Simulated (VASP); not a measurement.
A convergence study with VASP on KTaO3 (cubic perovskite): one setting is varied, all else stays as given below, so the limit is that of these other settings.

```
CELL_PARAMETERS angstrom
      3.99000     0.00000     0.00000
      0.00000     3.99000     0.00000
      0.00000     0.00000     3.99000
ATOMIC_POSITIONS crystal
  K  0.00000 0.00000 0.00000
  Ta 0.50000 0.50000 0.50000
  O  0.50000 0.00000 0.50000
  O  0.00000 0.50000 0.50000
  O  0.50000 0.50000 0.00000
```

Computed with PBE GGA, VASP's PBE PAW potentials (set 64) (plane waves; VASP). The tightest run used: 700 eV cut-off, 14×14×14 Γ-centred mesh, tetrahedra with Blöchl corrections, potentials K_sv Ta_pv O.

Gaps are read on the run's mesh, which can miss a band edge.

**Question.** The settings run are 3×3×3 mesh; 4×4×4 mesh; 5×5×5 mesh; 6×6×6 mesh; 7×7×7 mesh; 8×8×8 mesh; 9×9×9 mesh; 10×10×10 mesh; 11×11×11 mesh; 12×12×12 mesh; 13×13×13 mesh; 14×14×14 mesh. From which on does the energy per atom stay less than 0.001 eV/atom away from the tightest run, with differences rounded to four decimals?

**Answer.** From 6×6×6 mesh on: it is off by 0.0002 there and by less than 0.001 in any finer run, while 5×5×5 mesh is off by 0.0010.
| setting | E (eV/atom) | pressure (GPa) | gap on the mesh (eV) | irreducible k-points | difference judged (eV/atom) |
|---|---|---|---|---|---|
| 3×3×3 mesh | -8.1820 | 5.85 | 2.390 | 4 | 0.0284 |
| 4×4×4 mesh | -8.2053 | 5.63 | 2.158 | 10 | 0.0051 |
| 5×5×5 mesh | -8.2094 | 5.60 | 2.283 | 10 | 0.0010 |
| 6×6×6 mesh | -8.2102 | 5.60 | 2.175 | 20 | 0.0002 |
| 7×7×7 mesh | -8.2104 | 5.60 | 2.234 | 20 | 0.0000 |
| 8×8×8 mesh | -8.2104 | 5.59 | 2.176 | 35 | 0.0000 |
| 9×9×9 mesh | -8.2104 | 5.60 | 2.212 | 35 | 0.0000 |
| 10×10×10 mesh | -8.2104 | 5.60 | 2.176 | 56 | 0.0000 |
| 11×11×11 mesh | -8.2104 | 5.60 | 2.200 | 56 | 0.0000 |
| 12×12×12 mesh | -8.2104 | 5.60 | 2.176 | 84 | 0.0000 |
| 13×13×13 mesh | -8.2104 | 5.60 | 2.193 | 84 | 0.0000 |
| 14×14×14 mesh | -8.2104 | 5.60 | 2.176 | 120 | 0.0000 |

Left out are rungs that failed or repeat a setting and relaxations that didn't move; long series are thinned to 24 rows.

The compound is KTaO3 in the cubic perovskite structure. The cell was not relaxed at this level.
